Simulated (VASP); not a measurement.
Calculation: PBEsol GGA, VASP's PBE PAW potentials (set 64) (plane waves; VASP).

A VASP calculation is set up with these files.

**KPOINTS**
```
Automatic mesh
0
gamma
5 5 6
```

POSCAR:
```
Tb
1.0
  7.3684640000   0.0000000000   0.0000000000
 -3.6842320000   6.3812760000   0.0000000000
  0.0000000000   0.0000000000   5.6193550000
Tb
8
Cart
 -0.0000073685   2.1270962542   1.4048387500
 -1.8421233685   5.3177342542   1.4048387500
  3.6842246315   2.1270962542   1.4048387500
  1.8421086315   5.3177342542   1.4048387500
  1.8421233685   1.0635417458   4.2145162500
  0.0000073685   4.2541797458   4.2145162500
  5.5263553685   1.0635417458   4.2145162500
  3.6842393685   4.2541797458   4.2145162500
```

INCAR:
```
SYSTEM  =  Tb
PREC  =  Accurate; ENCUT  =  300; LREAL  =  F
LASPH  =  T
EDIFF  =  1E-6; NELM  =  100; ALGO  =  Normal
LMAXMIX  =  6
ISMEAR  =  0; SIGMA  =  0.2
GGA  =  PS
ISPIN  =  2
ISIF  =  2
LWAVE  =  F; LCHARG  =  F; LORBIT  =  11
```

POTCAR, in this order: Tb (PBE.64 set). Program: vasp_std. The INCAR's line for the spin-polarised start is left out here.

The run wrote:

File OSZICAR:
```
       N       E                     dE             d eps       ncg     rms          rms(c)
DAV:   1     0.165501073396E+04    0.16550E+04   -0.29324E+04 10289   0.234E+03
DAV:   2     0.568725298205E+03   -0.10863E+04   -0.85487E+03 10392   0.457E+02
DAV:   3     0.543651138158E+02   -0.51436E+03   -0.47486E+03  9776   0.198E+02
DAV:   4    -0.552101553890E+02   -0.10958E+03   -0.10265E+03 14071   0.909E+01
DAV:   5    -0.704853071746E+02   -0.15275E+02   -0.14775E+02 16538   0.384E+01    0.139E+02
DAV:   6    -0.182419765527E+03   -0.11193E+03   -0.27008E+02 10776   0.162E+02    0.341E+02
DAV:   7    -0.103789108952E+03    0.78631E+02   -0.40369E+01 11393   0.282E+01    0.237E+02
DAV:   8    -0.936052173299E+02    0.10184E+02   -0.11275E+02 11184   0.472E+01    0.129E+02
DAV:   9    -0.886523915867E+02    0.49528E+01   -0.13186E+01 16390   0.138E+01    0.152E+02
DAV:  10    -0.970919417403E+02   -0.84396E+01   -0.62445E+00 15149   0.148E+01    0.130E+02
DAV:  11    -0.969718493842E+02    0.12009E+00   -0.18629E+00 16568   0.295E+00    0.132E+02
DAV:  12    -0.984816344812E+02   -0.15098E+01   -0.17094E-01 15000   0.251E+00    0.145E+02
DAV:  13    -0.933597841146E+02    0.51219E+01   -0.75013E-01 11872   0.792E+00    0.125E+02
DAV:  14    -0.777309865571E+02    0.15629E+02   -0.16589E+01 10881   0.366E+01    0.346E+01
DAV:  15    -0.786805906289E+02   -0.94960E+00   -0.43058E+00 14718   0.638E+00    0.389E+01
DAV:  16    -0.787507910456E+02   -0.70200E-01   -0.78094E-01 15941   0.275E+00    0.575E+01
DAV:  17    -0.788400513528E+02   -0.89260E-01   -0.15498E-01 15965   0.215E+00    0.591E+01
DAV:  18    -0.785328756567E+02    0.30718E+00   -0.18880E-01 13788   0.305E+00    0.454E+01
DAV:  19    -0.784568908826E+02    0.75985E-01   -0.37144E-01 12669   0.405E+00    0.311E+01
DAV:  20    -0.784704520815E+02   -0.13561E-01   -0.92708E-02 12940   0.221E+00    0.286E+01
DAV:  21    -0.785253728142E+02   -0.54921E-01   -0.42894E-02 12912   0.164E+00    0.286E+01
DAV:  22    -0.784904525787E+02    0.34920E-01   -0.20956E-02 13249   0.114E+00    0.236E+01
DAV:  23    -0.784845715405E+02    0.58810E-02   -0.14289E-02 14520   0.603E-01    0.206E+01
DAV:  24    -0.785199256217E+02   -0.35354E-01   -0.48598E-02 10916   0.135E+00    0.226E+01
DAV:  25    -0.784914619344E+02    0.28464E-01   -0.14996E-02 14553   0.102E+00    0.127E+01
DAV:  26    -0.784898892098E+02    0.15727E-02   -0.13930E-02 15109   0.568E-01    0.555E+00
DAV:  27    -0.784891561080E+02    0.73310E-03   -0.23983E-02 12450   0.103E+00    0.236E+00
DAV:  28    -0.784858055653E+02    0.33505E-02   -0.39307E-03 14156   0.312E-01    0.142E+00
DAV:  29    -0.785029415312E+02   -0.17136E-01   -0.76283E-03 11667   0.605E-01    0.422E+00
DAV:  30    -0.784971578208E+02    0.57837E-02   -0.22700E-03 14941   0.243E-01    0.534E+00
DAV:  31    -0.784921901378E+02    0.49677E-02   -0.13783E-03 13917   0.217E-01    0.369E+00
DAV:  32    -0.784888745591E+02    0.33156E-02   -0.60854E-04 13124   0.161E-01    0.290E+00
DAV:  33    -0.784855686197E+02    0.33059E-02   -0.20878E-03 12637   0.325E-01    0.585E-01
DAV:  34    -0.784858857913E+02   -0.31717E-03   -0.62817E-04 14387   0.751E-02    0.550E-01
DAV:  35    -0.784857709869E+02    0.11480E-03   -0.76732E-05 14818   0.550E-02    0.387E-01
DAV:  36    -0.784857437391E+02    0.27248E-04   -0.44352E-05 14343   0.210E-02    0.339E-01
DAV:  37    -0.784857484424E+02   -0.47033E-05   -0.73501E-06  9320   0.659E-03    0.339E-01
DAV:  38    -0.784857450925E+02    0.33499E-05   -0.36809E-07  5792   0.370E-03    0.343E-01
DAV:  39    -0.784857468206E+02   -0.17281E-05   -0.22980E-07  5587   0.270E-03    0.343E-01
DAV:  40    -0.784857458653E+02    0.95537E-06   -0.14445E-07  5445   0.186E-03
   1 F= -.78485746E+02 E0= -.77883220E+02  d E =-.120505E+01  mag=    48.0792
```

File OUTCAR:
```
------------------------ aborting loop because EDIFF is reached ----------------------------------------
  FORCE on cell =-STRESS in cart. coord.  units (eV):
  Direction    XX          YY          ZZ          XY          YZ          ZX
  --------------------------------------------------------------------------------------
  Total       -7.8737828     -7.8737803     -3.9353798      0.0000000     -0.0000000      0.0000000
  in kB      -47.7444670    -47.7444518    -23.8630673      0.0000000     -0.0000000      0.0000000
  external PRESSURE =     -39.7839954 kB  Pullay stress =       0.0000000 kB
  volume of cell :      264.22
      direct lattice vectors                 reciprocal lattice vectors
     7.368464000  0.000000000  0.000000000     0.135713495  0.078354235  0.000000000
    -3.684232000  6.381276000  0.000000000     0.000000000  0.156708470  0.000000000
     0.000000000  0.000000000  5.619355000     0.000000000  0.000000000  0.177956367
 POSITION                                       TOTAL-FORCE (eV/Angst)
 -----------------------------------------------------------------------------------
     -0.00001      2.12710      1.40484         0.000000      0.000000      0.000000
     -1.84212      5.31773      1.40484        -0.000000     -0.000000      0.000000
      3.68422      2.12710      1.40484         0.000000     -0.000000     -0.000000
      1.84211      5.31773      1.40484        -0.000000      0.000000      0.000000
      1.84212      1.06354      4.21452        -0.000000      0.000000     -0.000000
      0.00001      4.25418      4.21452        -0.000000     -0.000000     -0.000000
      5.52636      1.06354      4.21452         0.000000     -0.000000     -0.000000
      3.68424      4.25418      4.21452         0.000000     -0.000000     -0.000000
 -----------------------------------------------------------------------------------
    total drift:                                0.014476     -0.008357      0.019162
  FREE ENERGIE OF THE ION-ELECTRON SYSTEM (eV)
  ---------------------------------------------------
  free  energy   TOTEN  =       -78.4857458653 eV

  energy  without entropy=      -77.2806944900  energy(sigma->0) =      -77.88322018

 total charge

# of ion       s       p       d       f       tot
--------------------------------------------------
    1        2.082   5.571   0.488   8.133  16.274
    2        2.082   5.571   0.488   8.133  16.274
    3        2.082   5.571   0.488   8.133  16.274
    4        2.082   5.571   0.488   8.133  16.274
    5        2.082   5.571   0.488   8.133  16.274
    6        2.082   5.571   0.488   8.133  16.274
    7        2.082   5.571   0.488   8.133  16.274
    8        2.082   5.571   0.488   8.133  16.274
--------------------------------------------------
tot         16.657  44.567   3.900  65.067 130.191

 magnetization (x)

# of ion       s       p       d       f       tot
--------------------------------------------------
    1        0.002  -0.033   0.099   5.673   5.741
    2        0.002  -0.033   0.099   5.673   5.741
    3        0.002  -0.033   0.099   5.673   5.741
    4        0.002  -0.033   0.099   5.673   5.741
    5        0.002  -0.033   0.099   5.673   5.741
    6        0.002  -0.033   0.099   5.673   5.741
    7        0.002  -0.033   0.099   5.673   5.741
    8        0.002  -0.033   0.099   5.673   5.741
--------------------------------------------------
tot          0.019  -0.262   0.791  45.384  45.932
```
(Selected blocks of OUTCAR.)

At this cut-off the stress carries a Pulay error, which pulls relaxed volumes low.  The run starts ferromagnetic, with 6 μB on every atom. The open 4f shell is treated as valence without a Hubbard U or spin–orbit coupling, so the 4f levels near the Fermi energy aren't reliable, and the moment is spin only.

The structure comes from a computed database's Tb entry; how it stands against other phases isn't given here. The cell was not relaxed at this level. The run is one of a series of settings (here a 2×2×1 supercell of the two-atom hcp cell, with the k-mesh divided to match), some of them coarse on purpose.
